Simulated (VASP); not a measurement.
Here is the system:

```xyz
2
Lattice="0.0000 3.1029 3.1029 3.1029 0.0000 3.1029 3.1029 3.1029 0.0000" Properties=species:S:1:pos:R:3 pbc="T T T"
Sr     0.0000     0.0000     0.0000
Se     3.1029     3.1029     3.1029
```

All values below come from PBEsol GGA, VASP's PBE PAW potentials (set 64) (plane waves; VASP). Run with 520 eV cut-off, 8×8×8 Γ-centred mesh, tetrahedra with Blöchl corrections, potentials Sr_sv Se.

**Question.** Tabulate the total density of states (states/eV per cell) against energy (eV; zero at the valence-band maximum or, without a gap, the Fermi level).

**Answer.** 
```
E (eV) | DOS (states/eV)
    -9.99 |  0.00
    -9.76 |  0.00
    -9.64 |  0.00
    -9.41 |  0.00
    -9.18 |  0.00
    -9.06 |  0.00
    -8.83 |  0.00
    -8.60 |  0.00
    -8.37 |  0.00
    -8.25 |  0.00
    -8.02 |  0.00
    -7.79 |  0.00
    -7.67 |  0.00
    -7.44 |  0.00
    -7.21 |  0.00
    -7.09 |  0.00
    -6.86 |  0.00
    -6.63 |  0.00
    -6.40 |  0.00
    -6.28 |  0.00
    -6.05 |  0.00
    -5.82 |  0.00
    -5.71 |  0.00
    -5.47 |  0.00
    -5.24 |  0.00
    -5.13 |  0.00
    -4.89 |  0.00
    -4.66 |  0.00
    -4.55 |  0.00
    -4.32 |  0.00
    -4.08 |  0.00
    -3.85 |  0.00
    -3.74 |  0.00
    -3.51 |  0.00
    -3.27 |  0.00
    -3.16 |  0.00
    -2.93 |  0.00
    -2.70 | # 0.19
    -2.58 | ### 0.59
    -2.35 | ####### 1.36
    -2.12 | ############## 2.63
    -1.89 | ############ 2.30
    -1.77 | ############ 2.20
    -1.54 | ## 0.37
    -1.31 | ################## 3.38
    -1.19 | ####################### 4.28
    -0.96 | ############################## 5.63
    -0.73 | ################# 3.24
    -0.61 | ############ 2.27
    -0.38 | #### 0.80
    -0.15 | # 0.24
     0.08 |  0.00
     0.20 |  0.00
     0.43 |  0.00
     0.66 |  0.00
     0.78 |  0.00
     1.01 |  0.00
     1.24 |  0.00
     1.36 |  0.00
     1.59 |  0.00
     1.82 |  0.00
     1.93 |  0.00
     2.17 |  0.04
     2.40 | # 0.21
     2.63 | ## 0.35
     2.74 | ## 0.40
     2.98 | ### 0.51
     3.21 | #### 0.67
     3.32 | #### 0.76
     3.55 | ###### 1.17
     3.79 | ####### 1.36
     3.90 | ######## 1.46
     4.13 | ######## 1.56
     4.36 | ########## 1.88
     4.60 | ###### 1.08
     4.71 | #### 0.80
     4.94 | ####### 1.23
     5.17 | ########### 2.09
     5.29 | ############# 2.51
     5.52 | ################# 3.22
```
Within 2 eV below the valence-band maximum the largest weight inside VASP's projection spheres is Se p.

The compound is SrSe in the rock salt structure. It was relaxed first.
